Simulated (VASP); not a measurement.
# Si (P6/mmm) in VASP: notebook

Runs on Si. Level: PBEsol. Tasks: single point, relaxation of cell and atoms.

Program: VASP 6.6.1. These are calculated values, not measurements. Logs are shortened: lines on timing, memory, paths and dates and some standing lists are left out, and cuts for length are marked.

## Step 1: The cell of the first run

Symmetry: P6/mmm, No. 191, hexagonal system. The conventional cell has a = 3.907 Å, b = 3.907 Å, c = 2.333 Å, α = 90.00°, β = 90.00°, γ = 120.00°. Within 3.1 Å of Si (site symmetry 6/mmm) lie 14 Si at 2.33 to 2.54 Å. Si (site symmetry -6m2) has 11 Si at 2.26 to 2.54 Å within 3.0 Å.

## Step 2: Single point, PBEsol

File INCAR:

```
PREC     = Accurate       # precision mode
ENCUT    = 520            # plane-wave cutoff, eV
EDIFF    = 1E-6           # SCF threshold, eV
ISMEAR   = -1             # smearing method
SIGMA    = 0.05           # smearing width, eV
LREAL    = False          # projectors in reciprocal space
LASPH    = True           # aspherical terms in the spheres
NELM     = 60             # most SCF steps
ALGO     = Normal         # electronic algorithm
ISIF     = 2              # what is computed and relaxed
LWAVE    = False          # write WAVECAR
LCHARG   = False          # write CHGCAR
GGA      = PS             # functional
NBANDS   = 13             # bands
```

File KPOINTS:

```
Automatic mesh
0
Gamma
  9 9 13
```

File POSCAR:

```
Si
1.0
    3.9069346324      0.0000000000      0.0000000000
   -1.9534673162      3.3835046426      0.0000000000
    0.0000000000      0.0000000000      2.3330550163
Si
3
Direct
    0.0000000000      0.0000000000      0.0000000000
    0.3333333333      0.6666666667      0.5000000000
    0.6666666667      0.3333333333      0.5000000000
```

Potentials or basis: VASP PAW PBE potentials, release 64 (Si).

On the command line:

```
> cat potpaw_PBE.64/Si/POTCAR > POTCAR
> mpirun -np 1 vasp_std > vasp.out
```

OUTCAR:

```text
PREC = Accurate
   ENCUT = 520
   EDIFF = 1E-6
   ISMEAR = -1
   LREAL = False
   LASPH = True
   NELM = 60
   ISIF = 2
   GGA = PS

 ion  position               nearest neighbor table
   1  0.000  0.000  0.000-   2 2.54   3 2.54   2 2.54   3 2.54   3 2.54   3 2.54   2 2.54   2 2.54
                             3 2.54   3 2.54   2 2.54   2 2.54
   2  0.333  0.667  0.500-   3 2.26   3 2.26   3 2.26   1 2.54   1 2.54   1 2.54   1 2.54   1 2.54
                             1 2.54
   3  0.667  0.333  0.500-   2 2.26   2 2.26   2 2.26   1 2.54   1 2.54   1 2.54   1 2.54   1 2.54
                             1 2.54

  LATTYP: Found a hexagonal cell.
 ALAT       =     3.9069346324
 C/A-ratio  =     0.5971574228

  Lattice vectors:

 A1 = (   3.9069346324,   0.0000000000,   0.0000000000)
 A2 = (  -1.9534673162,   3.3835046426,   0.0000000000)
 A3 = (   0.0000000000,   0.0000000000,   2.3330550163)

Analysis of symmetry for initial positions (statically):
=====================================================================
 Subroutine PRICEL returns:
 Original cell was already a primitive cell.

 Routine SETGRP: Setting up the symmetry group for a
 hexagonal supercell.

 Subroutine GETGRP returns: Found 24 space group operations
 (whereof 24 operations were pure point group operations)
 out of a pool of 24 trial point group operations.

The static configuration has the point symmetry D_6h.

Analysis of symmetry for dynamics (positions and initial velocities):
=====================================================================
 Subroutine PRICEL returns:
 Original cell was already a primitive cell.

 Routine SETGRP: Setting up the symmetry group for a
 hexagonal supercell.

 Subroutine GETGRP returns: Found 24 space group operations
 (whereof 24 operations were pure point group operations)
 out of a pool of 24 trial point group operations.

The dynamic configuration has the point symmetry D_6h.

 Subroutine INISYM returns: Found 24 space group operations
 (whereof 24 operations are pure point group operations),
 and found     1 'primitive' translations

----------------------------------------------------------------------------------------

                                     Primitive cell

  volume of cell :      30.8410

  direct lattice vectors                    reciprocal lattice vectors
     3.906934632  0.000000000  0.000000000     0.255955140  0.147775769  0.000000000
    -1.953467316  3.383504643  0.000000000     0.000000000  0.295551538  0.000000000
     0.000000000  0.000000000  2.333055016     0.000000000  0.000000000  0.428622554

  length of vectors
     3.906934632  3.906934632  2.333055016     0.295551538  0.295551538  0.428622554

  position of ions in fractional coordinates (direct lattice)
     0.000000000  0.000000000  0.000000000
     0.333333333  0.666666667  0.500000000
     0.666666667  0.333333333  0.500000000

  ion indices of the primitive-cell ions
   primitive index   ion index
                 1           1
                 2           2
                 3           3

----------------------------------------------------------------------------------------

 KPOINTS: Automatic mesh

Automatic generation of k-mesh.
 Grid dimensions read from file:
 generate k-points for:    9    9   13

 Generating k-lattice:

  Cartesian coordinates                     Fractional coordinates (reciprocal lattice)
     0.028439460  0.016419530  0.000000000     0.111111111  0.000000000  0.000000000
     0.000000000  0.032839060  0.000000000     0.000000000  0.111111111  0.000000000
     0.000000000  0.000000000  0.032970966     0.000000000  0.000000000  0.076923077

  Length of vectors
     0.032839060  0.032839060  0.032970966

  Shift w.r.t. Gamma in fractional coordinates (k-lattice)
     0.000000000  0.000000000  0.000000000

 Subroutine IBZKPT returns following result:
 ===========================================

 Found     84 irreducible k-points:

 Following reciprocal coordinates:
            Coordinates               Weight
  0.000000  0.000000  0.000000      1.000000
  0.111111 -0.000000  0.000000      6.000000
  0.222222 -0.000000  0.000000      6.000000
  0.333333 -0.000000  0.000000      6.000000
  0.444444 -0.000000  0.000000      6.000000
  0.111111  0.111111  0.000000      6.000000
[... 16 lines left out ...]
  0.333333  0.222222  0.076923     24.000000
  0.333333  0.333333  0.076923      4.000000
 [... further k-points ...]
   k-points           NKPTS =     84   k-points in BZ     NKDIM =     84   number of bands    NBANDS=     13
   number of dos      NEDOS =    301   number of ions     NIONS =      3
   total plane-waves  NPLWV =  16200
   dimension x,y,z NGX =    30 NGY =   30 NGZ =   18
   dimension x,y,z NGXF=    60 NGYF=   60 NGZF=   36
   ions per type =               3
   NGX,Y,Z   is equivalent  to a cutoff of  12.77, 12.77, 12.83 a.u.
   NGXF,Y,Z  is equivalent  to a cutoff of  25.53, 25.53, 25.65 a.u.
[... 67 lines left out ...]
      1      -2.7127      2.00000
      2       9.0411      2.00000
      3       9.0411      2.00000
      4       9.0937      2.00000
      5       9.0937      2.00000
      6      10.5054      2.00000
      7      10.7691      2.00000
      8      22.0669      0.00000
      9      22.9323      0.00000
     10      29.7034      0.00000
     11      30.1587      0.00000
     12      30.1587      0.00000
     13      31.5633      0.00000

 k-point     2 :       0.1111   -0.0000    0.0000
  band No.  band energies     occupation
      1      -2.5562      2.00000
      2       6.9629      2.00000
      3       7.9059      2.00000
      4       8.7616      2.00000
      5      10.5205      2.00000
      6      11.6946      2.00000
      7      12.5148      2.00000
      8      22.1948      0.00000
      9      23.0069      0.00000
     10      28.1330      0.00000
     11      28.1521      0.00000
     12      29.7564      0.00000
     13      30.3358      0.00000

 k-point     3 :       0.2222   -0.0000    0.0000
  band No.  band energies     occupation
      1      -2.0877      2.00000
      2       4.7731      2.00000
      3       7.0360      2.00000
      4       7.9340      2.00000
      5      12.2644      2.00000
      6      13.3669      2.00000
      7      15.4218      0.01464
      8      22.5788      0.00000
      9      23.0711      0.00000
     10      25.1027      0.00000
     11      25.8056      0.00000
     12      28.3916      0.00000
     13      29.1926      0.00000

 k-point     4 :       0.3333   -0.0000    0.0000
  band No.  band energies     occupation
      1      -1.3100      2.00000
      2       2.8261      2.00000
      3       6.4564      2.00000
      4       7.3469      2.00000
      5      14.2977      2.00000
      6      15.3066      0.13771
      7      18.5669      0.00000
      8      22.0248      0.00000
      9      22.0689      0.00000
     10      23.2199      0.00000
     11      24.6376      0.00000
     12      26.7066      0.00000
     13      28.2224      0.00000

 k-point     5 :       0.4444   -0.0000    0.0000
  band No.  band energies     occupation
      1      -0.2285      2.00000
      2       1.1565      2.00000
      3       6.1668      2.00000
      4       7.0482      2.00000
      5      16.6107      0.00000
      6      17.4620      0.00000
      7      19.2295      0.00000
      8      19.7726      0.00000
      9      21.7651      0.00000
     10      24.1178      0.00000
     11      24.1933      0.00000
     12      25.2858      0.00000
     13      26.8478      0.00000
[... 257 lines left out ...]
 k-point    22 :       0.2222    0.2222    0.0769
  band No.  band energies     occupation
      1      -0.6896      2.00000
      2       3.3855      2.00000
      3       3.4735      2.00000
      4      11.3952      2.00000
      5      11.5444      2.00000
      6      18.8611      0.00000
      7      18.9214      0.00000
      8      19.2113      0.00000
      9      20.8469      0.00000
     10      23.9873      0.00000
     11      24.7092      0.00000
     12      26.4899      0.00000
     13      26.8929      0.00000

 k-point    23 :       0.3333    0.2222    0.0769
  band No.  band energies     occupation
      1       0.3874      2.00000
      2       1.7662      2.00000
      3       3.1302      2.00000
      4      11.1854      2.00000
      5      13.7677      2.00000
      6      16.3131      0.00000
      7      20.8144      0.00000
      8      21.2023      0.00000
      9      21.9426      0.00000
     10      23.2034      0.00000
     11      24.0913      0.00000
     12      25.2008      0.00000
     13      26.3756      0.00000

 k-point    24 :       0.3333    0.3333    0.0769
  band No.  band energies     occupation
      1       1.5153      2.00000
      2       1.6628      2.00000
      3       1.6628      2.00000
      4      13.4659      2.00000
      5      13.7136      2.00000
      6      13.7136      2.00000
      7      21.8087      0.00000
      8      21.8087      0.00000
      9      22.3172      0.00000
     10      24.8224      0.00000
     11      24.8224      0.00000
     12      24.9746      0.00000
     13      25.7784      0.00000

 [... further k-points ...]
[... 5 lines left out ...]
  --------------------------------------------------------------------------------------
  -------------------------------------------------------------------------------------
  Total       13.3500027     13.3500027     13.3692968      0.0000000      0.0000000      0.0000000
  in kB      693.5280539    693.5280539    694.5303770      0.0000000      0.0000000      0.0000000
  external PRESSURE =     693.8621616 kB  Pullay stress =       0.0000000 kB

 VOLUME and BASIS-vectors are now :
 -----------------------------------------------------------------------------
  energy-cutoff  :      520.00
  volume of cell :       30.84
      direct lattice vectors                 reciprocal lattice vectors
     3.906934632  0.000000000  0.000000000     0.255955140  0.147775769  0.000000000
    -1.953467316  3.383504643  0.000000000     0.000000000  0.295551538  0.000000000
     0.000000000  0.000000000  2.333055016     0.000000000  0.000000000  0.428622554

 POSITION                                       TOTAL-FORCE (eV/Angst)
 -----------------------------------------------------------------------------------
      0.00000      0.00000      0.00000        -0.000000      0.000000      0.000000
     -0.00000      2.25567      1.16653         0.000000     -0.000000      0.000000
      1.95347      1.12783      1.16653         0.000000      0.000000     -0.000000
 -----------------------------------------------------------------------------------
    total drift:                               -0.000000      0.000000     -0.000000

  FREE ENERGIE OF THE ION-ELECTRON SYSTEM (eV)
  ---------------------------------------------------
  free  energy   TOTEN  =       -14.1468935368 eV

  energy  without entropy=      -14.1419102008  energy(sigma->0) =      -14.14440187
```

Wall time 16 s (1 thread of AMD EPYC 7R13 (Zen 3), shared host); peak memory 0.12 GiB.

What came out:

| Property | Result |
| --- | --- |
| Free energy | -14.1469 eV |
| Pressure | 69.4 GPa |
| Band gap on the k mesh | zero (band 6 reaches 18.89 eV, above the bottom of band 7 at 10.77 eV) |

Caveat: the PAW data sets were made with another functional, which shifts forces and pressure a little.

## Step 3: Single point, PBEsol

File INCAR:

```
SYSTEM = Si
PREC = Accurate
ENCUT = 520
EDIFF = 1E-6
ISMEAR = -1
SIGMA = 0.05
LREAL = .False.
LASPH = .True.
NELM = 60
ALGO = Normal
ISIF = 2
LWAVE = .False.
LCHARG = .True.
GGA = PS
LELF = .True.
LVHAR = .True.
NBANDS = 13
```

File KPOINTS:

```
regular mesh
0
Gamma
  9 9 13
  0 0 0
```

File POSCAR:

```
Si
1.0
    3.9068524742      0.0000000000      0.0000000000
   -1.9534262371      3.3834334915      0.0000000000
    0.0000000000      0.0000000000      2.3328830128
Si
3
Direct
    0.0000000000      0.0000000000      0.0000000000
    0.3333333333      0.6666666667      0.5000000000
    0.6666666667      0.3333333333      0.5000000000
```

Potentials or basis: VASP PAW PBE potentials, release 64 (Si).

On the command line:

```
> cat potpaw_PBE.64/Si/POTCAR > POTCAR
> mpirun -np 1 vasp_std > vasp.out
```

It took 17 s on 1 thread of AMD EPYC 7R13 (Zen 3), shared host; peak memory 0.12 GiB.

Results (log left out):

```
Free energy            : -14.1453 eV
Pressure               : 69.4 GPa
Band gap on the k mesh : zero (band 6 reaches 18.89 eV, above the bottom of band 7 at 10.77 eV)
```

Stress tensor (GPa, compression positive):
```
69.38  0.00  0.00
 0.00 69.38  0.00
 0.00  0.00 69.52
```

Levels at points of the mesh, in eV from the Fermi level:
```csv
k point,band 2,band 3,band 4,band 5,band 6,band 7,band 8,band 9,band 10,band 11
"(0.00, 0.00, 0.00)",-6.14,-6.14,-6.08,-6.08,-4.67,-4.41,6.89,7.76,14.53,14.98
```

Caveat: the PAW data sets were made with another functional, which shifts forces and pressure a little.

## Step 4: Relaxation of cell and atoms, PBEsol, target pressure 69 GPa, at which the enthalpy is minimised

This run uses another cell than the first one, of 9.86 Å³/atom, 0.959 times its volume.

File INCAR:

```
SYSTEM = Si
PREC     = Accurate       ! precision mode
ENCUT    = 600            ! plane-wave cutoff, eV
EDIFF    = 1E-6           ! SCF threshold, eV
ISMEAR   = -1             ! smearing method
SIGMA    = 0.05           ! smearing width, eV
LREAL    = .False.        ! projectors in reciprocal space
LASPH    = .True.         ! aspherical terms in the spheres
NELM     = 60             ! most SCF steps
ALGO     = Normal         ! electronic algorithm
ISIF     = 3              ! what is computed and relaxed
LWAVE    = .False.        ! write WAVECAR
LCHARG   = .False.        ! write CHGCAR
GGA      = PS             ! functional
IBRION   = 2              ! ionic algorithm
NSW      = 60             ! ionic steps
EDIFFG   = -0.005         ! ionic threshold
PSTRESS  = 690.0
```

KPOINTS is that of step 3.

File POSCAR:

```
Si
1.0
    3.8052991978      0.0000000000      0.0000000000
   -1.9026495989      3.2954857743      0.0000000000
    0.0000000000      0.0000000000      2.3592855026
Si
3
Direct
    0.0000000000      0.0000000000      0.0000000000
    0.3333333333      0.6666666667      0.5000000000
    0.6666666667      0.3333333333      0.5000000000
```

On the command line:

```
> cat potpaw_PBE.64/Si/POTCAR > POTCAR
> mpirun -np 1 vasp_std > vasp.out
```

It took 2.6 min on 1 thread of Intel Xeon Platinum 8259CL at 2.50GHz (Skylake/Cascade Lake), shared host; peak memory 0.15 GiB.

The run converged. Its results:

```yaml
Free_energy: -14.1617 eV
Relaxed_volume: 10.29 Å³/atom
Relaxed_cell: a = 3.908 Å, b = 3.908 Å, c = 2.334 Å, α = 90.00°, β = 90.00°, γ = 120.00°
Space_group_after_relaxing_to_0.05_Å: P6/mmm (No. 191)
Energy_change_on_relaxing_the_enthalpy_is_what_falls: -224.8 meV/atom
Ionic_steps: 10
Pressure_after_relaxing: 69.0 GPa
Band_gap_on_the_k_mesh: zero (band 6 reaches 18.87 eV, above the bottom of band 7 at 10.75 eV)
```

Stress tensor (GPa, compression positive):
```
69.02  0.00  0.00
 0.00 69.02  0.00
 0.00  0.00 68.93
```

The path:
| step | energy change (eV) | largest force (eV/Å) | pressure (GPa) | volume (Å³) |
| --- | --- | --- | --- | --- |
| 1 | 0.0000 | 0.0000 | 84.78 | 29.59 |
| 2 | -1.6750 | 0.0000 | 41.76 | 33.89 |
| 3 | -0.7863 | 0.0000 | 65.66 | 31.16 |
| 4 | -0.7629 | 0.0000 | 66.26 | 31.10 |
| 5 | -0.5682 | 0.0000 | 72.09 | 30.65 |
| 6 | -0.6806 | 0.0000 | 68.83 | 30.89 |
| 7 | -0.6788 | 0.0000 | 68.88 | 30.89 |
| 8 | -0.6672 | 0.0000 | 69.18 | 30.86 |
| 9 | -0.6731 | 0.0000 | 69.03 | 30.87 |
| 10 | -0.6745 | 0.0000 | 68.99 | 30.88 |

Final structure:
```
Si
1.0
     3.90809    0.00000    0.00000
    -1.95404    3.38451    0.00000
     0.00000    0.00000    2.33428
Si
3
Direct
  0.00000 0.00000 0.00000
  0.33333 0.66667 0.50000
  0.66667 0.33333 0.50000
```

Levels at points of the mesh, in eV from the Fermi level:
```
           k point  band 4  band 5  band 6  band 7  band 8  band 9
(0.00, 0.00, 0.00)   -6.07   -6.07   -4.67   -4.40    6.88    7.75
```

Caveat: the cell is relaxed towards a set pressure, so the enthalpy falls and the energy may rise; the PAW data sets were made with another functional, which shifts forces and pressure a little.

## Step 5: Relaxation of cell and atoms, PBEsol, target pressure 69 GPa, at which the enthalpy is minimised

File INCAR:

```
SYSTEM = Si
ALGO = Normal
EDIFF = 1E-6
EDIFFG = -0.005
ENCUT = 600
GGA = PS
IBRION = 2
ISIF = 3
ISMEAR = -1
LASPH = .True.
LCHARG = .False.
LREAL = .False.
LWAVE = .False.
NELM = 60
NSW = 32
PREC = Accurate
PSTRESS = 690.0
SIGMA = 0.05
```

File KPOINTS:

```
k-points
0
Gamma
  9 9 13
  0 0 0
```

File POSCAR:

```
Si
1.0
    3.9069346324      0.0000000000      0.0000000000
   -1.9534673162      3.3835046426      0.0000000000
    0.0000000000      0.0000000000      2.3330550163
Si
3
Direct
    0.0000000000      0.0000000000      0.0000000000
    0.3333333333      0.6666666667      0.5000000000
    0.6666666667      0.3333333333      0.5000000000
```

On the command line:

```
> cat potpaw_PBE.64/Si/POTCAR > POTCAR
> mpirun -np 1 vasp_std > vasp.out
```

Wall time 41 s (1 thread of Intel Xeon Platinum 8259CL at 2.50GHz (Skylake/Cascade Lake), shared host); peak memory 0.16 GiB.

It converged, with:

* Free energy: -14.1610 eV
* Relaxed volume: 10.29 Å³/atom
* Relaxed cell: a = 3.908 Å, b = 3.908 Å, c = 2.334 Å, α = 90.00°, β = 90.00°, γ = 120.00°
* Space group after relaxing (to 0.05 Å): P6/mmm (No. 191)
* Energy change on relaxing (the enthalpy is what falls): -4.7 meV/atom
* Ionic steps: 3
* Pressure after relaxing: 69.0 GPa
* Band gap on the k mesh: zero (band 6 reaches 18.87 eV, above the bottom of band 7 at 10.75 eV)

The path:
```
step  energy change (eV)  largest force (eV/Å)  pressure (GPa)  volume (Å³)
   1              0.0000                0.0000           69.38        30.84
   2             -0.0471                0.0000           68.13        30.95
   3             -0.0141                0.0000           69.01        30.87
```

Final structure:
```xyz
3
Lattice="3.9082 0.0000 0.0000 -1.9541 3.3846 0.0000 0.0000 0.0000 2.3340" Properties=species:S:1:pos:R:3 pbc="T T T"
Si    0.0000    0.0000    0.0000
Si    0.0000    2.2564    1.1670
Si    1.9541    1.1282    1.1670
```

Levels at points of the mesh, in eV from the Fermi level:
| k point | band 2 | band 3 | band 4 | band 5 | band 6 | band 7 | band 8 | band 9 | band 10 |
| --- | --- | --- | --- | --- | --- | --- | --- | --- | --- |
| (0.00, 0.00, 0.00) | -6.13 | -6.13 | -6.08 | -6.08 | -4.67 | -4.41 | 6.88 | 7.75 | 14.52 |

Caveat: the cell is relaxed towards a set pressure, so the enthalpy falls and the energy may rise; the PAW data sets were made with another functional, which shifts forces and pressure a little.

## Step 6: Overview

| task | cell | cutoff (eV) | gap on the mesh (eV) | pressure (GPa) |
| --- | --- | --- | --- | --- |
| single point | a = 3.907, b = 3.907, c = 2.333 Å, angles 90.0, 90.0, 120.0°, 3 atoms | 520 | none | 69.4 |
| relaxation of cell and atoms | relaxed to 69 GPa from a = 3.805, b = 3.805, c = 2.359 Å, angles 90.0, 90.0, 120.0°, 3 atoms | 600 | none | 69.0 |
| relaxation of cell and atoms | relaxed to 69 GPa from a = 3.907, b = 3.907, c = 2.333 Å, angles 90.0, 90.0, 120.0°, 3 atoms | 600 | none | 69.0 |

Alike in all rows: level PBEsol; potentials or basis VASP PAW PBE potentials, release 64 (Si); no spin polarisation; k mesh 9 × 9 × 13; smearing fermi-dirac 0.05 eV.

Caveats: the PAW data sets were made with another functional, which shifts forces and pressure a little; the cell is relaxed towards a set pressure, so the enthalpy falls and the energy may rise (some runs).

Absolute energies hang on the potentials; compare differences alone.
